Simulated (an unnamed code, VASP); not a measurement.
## Two plane-wave programs on TlB

The input INCAR:

```
SYSTEM = TlB
PREC = Accurate
ENCUT = 600
EDIFF = 1E-7
ISMEAR = 0
SIGMA = 0.1
LREAL = .FALSE.
LASPH = .TRUE.
NELM = 100
ALGO = Normal
ISIF = 3
LWAVE = .FALSE.
LCHARG = .FALSE.
GGA = PE
IBRION = 2
NSW = 90
EDIFFG = -0.04
```

The input KPOINTS:

```
regular mesh
0
G
  6 6 6
  0 0 0
```

File POSCAR:

```
TlB
1.0
    0.0000000000      2.9122838200      2.9122838200
    2.9122838200      0.0000000000      2.9122838200
    2.9122838200      2.9122838200      0.0000000000
Tl B
1 1
Direct
    0.7500000000      0.7500000000      0.7500000000
    0.0000000000      0.0000000000      0.0000000000
```

Input for the unnamed code:

```yaml
crystal:
  lattice:
    - [0.0, 2.91228382, 2.91228382]
    - [2.91228382, 0.0, 2.91228382]
    - [2.91228382, 2.91228382, 0.0]
  atoms:
    - { symbol: Tl, position: [0.75, 0.75, 0.75] }
    - { symbol: B, position: [0.0, 0.0, 0.0] }
basis:
  ecutwfc: 420
kpoints:
  mp_grid: { grid: [6, 6, 6] }
hamiltonian:
  xc: pbe
scf:
  occupations: { method: gaussian, width: 0.1 }
  lower_state_search: "off"
output:
  forces: true
  stress: true
  eigenvalues: true
relax:
  adjacent_minimum: "off"
  f_tol: 0.04
  max_steps: 70
  cell: { stress_tol: 0.4 }
```

Change from the starting cell: species swapped into the SiGe type (F-43m, No. 216).

Alike in both runs: task relaxation of cell and atoms; functional PBE; k mesh 6 × 6 × 6; occupations gaussian, width 0.1 eV; no spin polarisation.

|  | VASP | unnamed code |
| --- | --- | --- |
| version | VASP 6.6.1 | unnamed code |
| potentials or method | VASP PAW PBE potentials, release 64 (Tl_d, B) | scalar-relativistic, plane waves, PAW |
| plane-wave cutoff (eV) | 600 | 420 |
| valence electrons in the cell | 16 | 16 |

|  | VASP | unnamed code | unnamed code less VASP |
| --- | --- | --- | --- |
| gap on the k mesh at the Fermi level, each at its own relaxed structure (eV) | none | none | - |
| relaxed volume (Å³/atom) | 20.45 | 20.48 | +0.029 |
| relaxed cell length with the largest relative difference (Å) | 3.867 | 3.869 | +0.0018 |
| energy change over the relaxation (meV/atom) | -99 | -99 | 0.0 |

A gap of «none» marks a metal or a gap that the smearing closes.

Caveats: the volume moved by over 15 %. Spin-orbit coupling is left out, which matters for the levels of Tl.

Cost of the runs:

|  | unnamed code | VASP |
| --- | --- | --- |
| wall time | 7.1 s | not given |
| run on | 1 thread | 1 core |
| processor | Intel Xeon Platinum 8488C (Sapphire Rapids) | AMD EPYC 9R45 (Zen 5) |
| launch command | `dft run input.yaml --threads 1 --pin off --max-ram 2048MiB --backend cpu --events-out ev --progress --plain --runs-dir out` | `mpirun -np 1 vasp_std > vasp.out` |

Each run was timed once on a host shared with other jobs, which can slow it. The unnamed code's time covers its whole relaxation, of 5 steps. The unnamed code was a development build.
